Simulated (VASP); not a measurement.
Consider the following.

```
CELL_PARAMETERS angstrom
      0.00000     3.32622     3.32622
      3.32622     0.00000     3.32622
      3.32622     3.32622     0.00000
ATOMIC_POSITIONS crystal
  Sn 0.00000 0.00000 0.00000
  Sn 0.25000 0.25000 0.25000
```

Computed with PBE GGA, VASP's PBE PAW potentials (set 64) (plane waves; VASP). Numerical set-up: 480 eV cut-off, 10×10×10 Γ-centred mesh, first-order Methfessel-Paxton smearing of 0.10 eV, potentials Sn_d.

Stress in GPa, positive for a compressed cell; the cube axes lie along x, y and z, and the ions stay on their sites.

```
strain                        σxx    σyy    σzz
--------------------------  -----  -----  -----
none                         0.03   0.03   0.03
εxx = +0.5 %, εyy = +0.5 %  -0.36  -0.36  -0.24
εzz = +2.0 %                -0.48  -0.48  -0.97
```

Fit C11 and C12 to these rows, and predict the stress for εxx = -3.0 %.

Least squares on Δσ_i = −C11 ε_i − C12 (ε_j + ε_k) over all components shown gives C11 = 50 GPa and C12 = 26 GPa, and so σxx, σyy, σzz = 1.54, 0.80, 0.80 GPa. The run gave 1.72, 0.93, 0.93 GPa; the difference holds the non-linear terms and numerical noise.

Left out are shears, moved atoms, failed runs and, from the fit, strains over 2.5 %.

The compound is Sn in the diamond structure, grey tin, stable below 13 °C.
